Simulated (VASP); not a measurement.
# TaTc (Fm-3m) in VASP: a series of runs, part 2 of 2

VASP 6.6.1.

### 3 Relaxation of cell and atoms, PBEsol

This run uses another cell than the first one, of 17.17 Å³/atom.

The input, INCAR:

```
ALGO = Normal ; EDIFF = 1E-7
EDIFFG = -0.03 ; ENCUT = 500
GGA = PS ; GGA_COMPAT = False
IBRION = 2 ; ISIF = 3
ISMEAR = 1 ; LASPH = True
LCHARG = False ; LREAL = False
LWAVE = False ; NELM = 120
NELMIN = 4 ; NSW = 80
PREC = Accurate ; SIGMA = 0.1
```

The input, KPOINTS:

```
k-points
0
Gamma
  14 14 14
```

The input, POSCAR:

```
TaTc
1.0
    0.0000000000      2.5800000000      2.5800000000
    2.5800000000      0.0000000000      2.5800000000
    2.5800000000      2.5800000000      0.0000000000
Ta Tc
1 1
Direct
    0.0000000000      0.0000000000      0.0000000000
    0.5000000000      0.5000000000      0.5000000000
```

Potentials or basis: VASP PAW PBE potentials, release 64 (Ta_pv, Tc_pv).

The run is started by

```
$ cat potpaw_PBE.64/Ta_pv/POTCAR potpaw_PBE.64/Tc_pv/POTCAR > POTCAR
$ mpirun -np 1 vasp_std > vasp.out
```

OUTCAR:

```text
EDIFF = 1E-7
   EDIFFG = -0.03
   ENCUT = 500
   GGA = PS
   IBRION = 2
   ISIF = 3
   ISMEAR = 1
   LASPH = True
   LREAL = False
   NELM = 120
   NELMIN = 4
   NSW = 80
   PREC = Accurate

 ion  position               nearest neighbor table
   1  0.000  0.000  0.000-   2 2.58   2 2.58   2 2.58   2 2.58   2 2.58   2 2.58
   2  0.500  0.500  0.500-   1 2.58   1 2.58   1 2.58   1 2.58   1 2.58   1 2.58

  LATTYP: Found a face centered cubic cell.
 ALAT       =     5.1600000000

  Lattice vectors:

 A1 = (   0.0000000000,   2.5800000000,   2.5800000000)
 A2 = (   2.5800000000,   0.0000000000,   2.5800000000)
 A3 = (   2.5800000000,   2.5800000000,   0.0000000000)

Analysis of symmetry for initial positions (statically):
=====================================================================
 Subroutine PRICEL returns:
 Original cell was already a primitive cell.

 Routine SETGRP: Setting up the symmetry group for a
 face centered cubic supercell.

 Subroutine GETGRP returns: Found 48 space group operations
 (whereof 48 operations were pure point group operations)
 out of a pool of 48 trial point group operations.

The static configuration has the point symmetry O_h .

Analysis of symmetry for dynamics (positions and initial velocities):
=====================================================================
 Subroutine PRICEL returns:
 Original cell was already a primitive cell.

 Routine SETGRP: Setting up the symmetry group for a
 face centered cubic supercell.

 Subroutine GETGRP returns: Found 48 space group operations
 (whereof 48 operations were pure point group operations)
 out of a pool of 48 trial point group operations.

The dynamic configuration has the point symmetry O_h .

 Subroutine INISYM returns: Found 48 space group operations
 (whereof 48 operations are pure point group operations),
 and found     1 'primitive' translations

----------------------------------------------------------------------------------------

                                     Primitive cell

  volume of cell :      34.3470

  direct lattice vectors                    reciprocal lattice vectors
     0.000000000  2.580000000  2.580000000    -0.193798450  0.193798450  0.193798450
     2.580000000  0.000000000  2.580000000     0.193798450 -0.193798450  0.193798450
     2.580000000  2.580000000  0.000000000     0.193798450  0.193798450 -0.193798450

  length of vectors
     3.648670991  3.648670991  3.648670991     0.335668761  0.335668761  0.335668761

  position of ions in fractional coordinates (direct lattice)
     0.000000000  0.000000000  0.000000000
     0.500000000  0.500000000  0.500000000

  ion indices of the primitive-cell ions
   primitive index   ion index
                 1           1
                 2           2

----------------------------------------------------------------------------------------

 KPOINTS: k-points

Automatic generation of k-mesh.
 Grid dimensions read from file:
 generate k-points for:   14   14   14

 Generating k-lattice:

[... 43 lines left out ...]
   k-points           NKPTS =    104   k-points in BZ     NKDIM =    104   number of bands    NBANDS=     16
   number of dos      NEDOS =    301   number of ions     NIONS =      2
   total plane-waves  NPLWV =  21952
   dimension x,y,z NGX =    28 NGY =   28 NGZ =   28
   dimension x,y,z NGXF=    56 NGYF=   56 NGZF=   56
   ions per type =               1   1
   NGX,Y,Z   is equivalent  to a cutoff of  12.76, 12.76, 12.76 a.u.
   NGXF,Y,Z  is equivalent  to a cutoff of  25.52, 25.52, 25.52 a.u.
 SYSTEM =  unknown system
   PREC   = accura    normal or accurate (medium, high low for compatibility)
   ISTART =      0    job   : 0-new  1-cont  2-samecut
   ICHARG =      2    charge: 1-file 2-atom 10-const
   ISPIN  =      1    spin polarized calculation?
   LNONCOLLINEAR =      F non collinear calculations
   LSORBIT =      F    spin-orbit coupling
   LASPH  =      T    aspherical Exc in radial PAW
   ENCUT  =  500.0 eV  36.75 Ry    6.06 a.u.   6.65  6.65  6.65*2*pi/ulx,y,z
   NELM   =    120;   NELMIN=  4; NELMDL= -5     # of ELM steps
   EDIFF  = 0.1E-06   stopping-criterion for ELM
   LREAL  =      F    real-space projection
   EDIFFG = -.3E-01   stopping-criterion for IOM
   NSW    =     80    number of steps for IOM
   IBRION =      2    ionic relax: 0-MD 1-quasi-New 2-CG
   NFREE  =      1    steps in history (QN), initial steepest desc. (CG)
   ISIF   =      3    stress and relaxation
   ISYM   =      2    0-nonsym 1-usesym 2-fastsym
   POTIM  = 0.5000    time-step for ionic-motion
   TEBEG  =    0.0;   TEEND  =   0.0 temperature during run
   PSTRESS=    0.0 pullay stress
   NELECT =      24.0000    total number of electrons
   NUPDOWN=      -1.0000    fix difference up-down
   EMIN   =  10.00;   EMAX   =-10.00  energy-range for DOS
   EFERMI =   0.00;   METHOD = LEGACY
   ISMEAR =     1;   SIGMA  =   0.10  broadening in eV -4-tet -1-fermi 0-gaus
   EFERMI_NEDOS =   21; number of points for ismear=-14 and -15
   IALGO  =     38    algorithm
   IMIX   =      4    mixing-type and parameters
     AMIX     =   0.40;   BMIX     =  1.00
     AMIX_MAG =   1.60;   BMIX_MAG =  1.00
  volume/ion in A,a.u.               =      17.17       115.89
  Fermi-wavevector in a.u.,A,eV,Ry     =   1.452721  2.745245 28.713711  2.110398
  Thomas-Fermi vector in A             =   2.570070
   LORBIT       =      0    0 simple, 1 ext, 2 COOP (PROOUT), +10 PAW based schemes
   GGA     = PS    functional components
   LHFCALC =     F    Hartree Fock is set to
   AEXX    =    0.0000 exact exchange contribution
   IVDW    =     0    specifies the selected vdW correction
   LEPSILON=     F    determine dielectric tensor
   LRPA    =     F    only Hartree local field effects (RPA)
 conjugate gradient relaxation of ions
 non-spin polarized calculation
 Methfessel and Paxton  Order N= 1 SIGMA  =   0.10
  energy-cutoff  :      500.00
  volume of cell :       34.35
 maximum number of plane-waves:       893
   NGX = 13   NGY = 13   NGZ = 13

--------------------------------------- Ionic step        1  -------------------------------------------

 number of electron      24.0000000 magnetization

 Free energy of the ion-electron system (eV)
  ---------------------------------------------------
  ext. energy  EPLUGINS =         0.00000000
  ---------------------------------------------------
  free energy    TOTEN  =       -22.30684812 eV

  energy without entropy =      -22.30830840  energy(sigma->0) =      -22.30733488

------------------------ aborting loop because EDIFF is reached ----------------------------------------

  FORCE on cell =-STRESS in cart. coord.  units (eV):
  Direction    XX          YY          ZZ          XY          YZ          ZX
  --------------------------------------------------------------------------------------
  -------------------------------------------------------------------------------------
  Total        0.6849246      0.6849246      0.6849246      0.0000000      0.0000000      0.0000000
  in kB       31.9495107     31.9495107     31.9495107      0.0000000      0.0000000      0.0000000
  external PRESSURE =      31.9495107 kB  Pullay stress =       0.0000000 kB
[... 59 lines left out ...]
--------------------------------------- Ionic step        3  -------------------------------------------

 number of electron      24.0000001 magnetization

 Free energy of the ion-electron system (eV)
  ---------------------------------------------------
  ext. energy  EPLUGINS =         0.00000000
  ---------------------------------------------------
  free energy    TOTEN  =       -22.31187019 eV

  energy without entropy =      -22.31336594  energy(sigma->0) =      -22.31236877

 E-fermi :   7.9056     XC(G=0): -12.7307

 val. band max:        7.8845621493   @ k =  -0.3571   0.4286   0.0714
 cond. band min:       7.9150528306   @ k =  -0.2857   0.4286   0.1429
 fundamental gap:      0.0304906813
 Fermi energy:         7.9056064503

 k-point     1 :       0.0000    0.0000    0.0000
  band No.  band energies     occupation
      1     -30.4455      2.00000
      2     -30.4455      2.00000
      3     -30.4455      2.00000
      4     -26.4044      2.00000
      5     -26.4044      2.00000
      6     -26.4044      2.00000
[... 433 lines left out ...]
      3     -30.4137      2.00000
      4     -26.5456      2.00000
      5     -26.4338      2.00000
      6     -26.4256      2.00000
[... 8 lines left out ...]
     15      10.7929      0.00000
     16      12.1999      0.00000

 [... further k-points ...]

------------------------ aborting loop because EDIFF is reached ----------------------------------------

  FORCE on cell =-STRESS in cart. coord.  units (eV):
  Direction    XX          YY          ZZ          XY          YZ          ZX
  --------------------------------------------------------------------------------------
  -------------------------------------------------------------------------------------
  Total       -0.0073845     -0.0073845     -0.0073845     -0.0000000      0.0000000     -0.0000000
  in kB       -0.3393530     -0.3393530     -0.3393530     -0.0000000      0.0000000     -0.0000000
  external PRESSURE =      -0.3393530 kB  Pullay stress =       0.0000000 kB
[... 17 lines left out ...]
  FREE ENERGIE OF THE ION-ELECTRON SYSTEM (eV)
  ---------------------------------------------------
  free  energy   TOTEN  =       -22.3118701894 eV

  energy  without entropy=      -22.3133659358  energy(sigma->0) =      -22.31236877

 reached required accuracy - stopping structural energy minimisation
```

OSZICAR:

```text
N       E                     dE             d eps       ncg     rms          rms(c)
DAV:   1     0.240175433617E+03    0.24018E+03   -0.14199E+04  3336   0.150E+03
DAV:   2    -0.180959580495E+02   -0.25827E+03   -0.25580E+03  4072   0.423E+02
DAV:   3    -0.231564816503E+02   -0.50605E+01   -0.50326E+01  4112   0.655E+01
[... 29 lines left out ...]
DAV:   5    -0.223121541304E+02   -0.23027E-02   -0.76866E-03  3912   0.582E-01    0.240E-01
DAV:   6    -0.223118493739E+02    0.30476E-03   -0.49049E-03  4248   0.496E-01    0.491E-02
DAV:   7    -0.223118750403E+02   -0.25666E-04   -0.14487E-04  4008   0.857E-02    0.256E-02
DAV:   8    -0.223118699458E+02    0.50945E-05   -0.32122E-05  3952   0.349E-02    0.304E-03
DAV:   9    -0.223118702501E+02   -0.30429E-06   -0.55788E-07  3824   0.577E-03    0.159E-03
DAV:  10    -0.223118701894E+02    0.60675E-07   -0.26738E-08  1896   0.141E-03
   3 F= -.22311870E+02 E0= -.22312369E+02  d E =-.502207E-02
```

Wall time 2.5 min (1 thread of Intel Xeon Platinum 8259CL at 2.50GHz (Skylake/Cascade Lake), shared host); peak memory 0.21 GiB.

Results:

* Free energy: -22.3119 eV
* Relaxed volume: 17.43 Å³/atom
* Relaxed cell: a = 3.667 Å, b = 3.667 Å, c = 3.667 Å, α = 60.00°, β = 60.00°, γ = 60.00°
* Space group after relaxing (to 0.1 Å): Fm-3m (No. 225)
* Energy gained by relaxing: 2.5 meV/atom
* Ionic steps: 3
* Pressure after relaxing: 0.0 GPa
* Band gap on the k mesh: zero (bands 12 and 13 overlap by 0.71 eV)

Step by step:
```tsv
step	energy change (eV)	largest force (eV/Å)	pressure (GPa)	volume (Å³)
1	0.0000	0.0000	3.19	34.35
2	0.0213	0.0000	-6.70	36.08
3	-0.0050	0.0000	-0.03	34.86
```

Final structure:
```
Ta Tc
1.0
     0.00000    2.59288    2.59288
     2.59288    0.00000    2.59288
     2.59288    2.59288    0.00000
Ta Tc
1 1
Direct
  0.00000 0.00000 0.00000
  0.50000 0.50000 0.50000
```

Caveat: the PAW data sets were made with another functional, which shifts forces and pressure a little; spin-orbit coupling is left out, which moves the levels of the heavy elements.

The gap in the log of VASP goes by the Fermi energy; the results here count the filled bands.